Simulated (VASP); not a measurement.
Output of a VASP run:

File OSZICAR:
```
       N       E                     dE             d eps       ncg     rms          rms(c)
DAV:   1     0.966688535364E+02    0.96669E+02   -0.10443E+04  9550   0.249E+03
DAV:   2    -0.672306936121E+01   -0.10339E+03   -0.10112E+03  9331   0.347E+02
DAV:   3    -0.113758412842E+02   -0.46528E+01   -0.46379E+01 10549   0.794E+01
DAV:   4    -0.114454347294E+02   -0.69593E-01   -0.69567E-01 12360   0.908E+00
DAV:   5    -0.114470656584E+02   -0.16309E-02   -0.16309E-02 11029   0.119E+00    0.961E+00
DAV:   6    -0.125531710591E+02   -0.11061E+01   -0.22969E+01 10156   0.638E+01    0.116E+01
DAV:   7    -0.104873448213E+02    0.20658E+01   -0.95150E+00  9297   0.472E+01    0.173E+00
DAV:   8    -0.104724431557E+02    0.14902E-01   -0.24750E-01 10811   0.547E+00    0.670E-01
DAV:   9    -0.104659058700E+02    0.65373E-02   -0.21098E-02 12402   0.230E+00    0.139E-01
DAV:  10    -0.104656338792E+02    0.27199E-03   -0.66960E-04 11802   0.371E-01    0.689E-02
DAV:  11    -0.104656233670E+02    0.10512E-04   -0.88279E-05 13202   0.168E-01    0.139E-02
DAV:  12    -0.104656225304E+02    0.83659E-06   -0.51573E-06 13923   0.390E-02    0.292E-03
DAV:  13    -0.104656224296E+02    0.10085E-06   -0.42939E-07 10012   0.101E-02    0.146E-03
DAV:  14    -0.104656223565E+02    0.73070E-07   -0.12663E-07  5461   0.642E-03
   1 F= -.10465622E+02 E0= -.10465829E+02  d E =0.620321E-03
```

OUTCAR:
```
------------------------ aborting loop because EDIFF is reached ----------------------------------------
  FORCE on cell =-STRESS in cart. coord.  units (eV):
  Direction    XX          YY          ZZ          XY          YZ          ZX
  --------------------------------------------------------------------------------------
  Total        0.1354135      0.1462396      0.1354135      0.0000000      0.0000000     -0.6657589
  in kB        9.0956305      9.8228162      9.0956305      0.0000000      0.0000000    -44.7185651
  external PRESSURE =       9.3380257 kB  Pullay stress =       0.0000000 kB
  volume of cell :       23.85
      direct lattice vectors                 reciprocal lattice vectors
     2.878974446  0.000000000  0.057579489     0.347484904  0.000000000 -0.006949698
     0.000000000  2.878974446  0.000000000     0.000000000  0.347345910  0.000000000
     0.057579489  0.000000000  2.878974446    -0.006949698  0.000000000  0.347484904
 POSITION                                       TOTAL-FORCE (eV/Angst)
 -----------------------------------------------------------------------------------
      1.46828      1.43949      1.46828        -0.000000      0.000000      0.000000
      0.00000      0.00000      0.00000         0.000000      0.000000      0.000000
 -----------------------------------------------------------------------------------
    total drift:                                0.000000      0.000000     -0.000000
  FREE ENERGIE OF THE ION-ELECTRON SYSTEM (eV)
  ---------------------------------------------------
  free  energy   TOTEN  =       -10.4656223565 eV

  energy  without entropy=      -10.4662426776  energy(sigma->0) =      -10.46582913
```
(Selected blocks of OUTCAR.)

### POSCAR
```
CoGa
1
    2.8789744464     0.0000000000     0.0575794889
    0.0000000000     2.8789744464     0.0000000000
    0.0575794889     0.0000000000     2.8789744464
Ga Co
1 1
Direct
  0.5000000000   0.5000000000   0.5000000000
  0.0000000000   0.0000000000   0.0000000000
```

### Question
Reconstruct the remaining input files.

### Answer
This is not unique; one that fits is the input of the run itself, PBE GGA, plane waves, VASP's PBE PAW potentials (set 64).

**INCAR**
```
SYSTEM = CoGa
PREC = Accurate
ENCUT = 480
EDIFF = 1E-7
NELM = 100
ALGO = Normal
LREAL = .FALSE.
LASPH = .TRUE.
ISMEAR = 1
SIGMA = 0.1
GGA = PE
LMAXMIX = 4
LWAVE = .FALSE.
LCHARG = .FALSE.
ISIF = 2
```

### KPOINTS
```
Regular mesh
0
gamma
12 12 12
0 0 0
```

POTCAR, in this order: Ga_d Co (PBE.64 set). Program: vasp_std.

The compound is CoGa in the CsCl type structure. This cell was strained or had an atom moved on purpose. The run is not spin-polarised, so no magnetic state was tried.
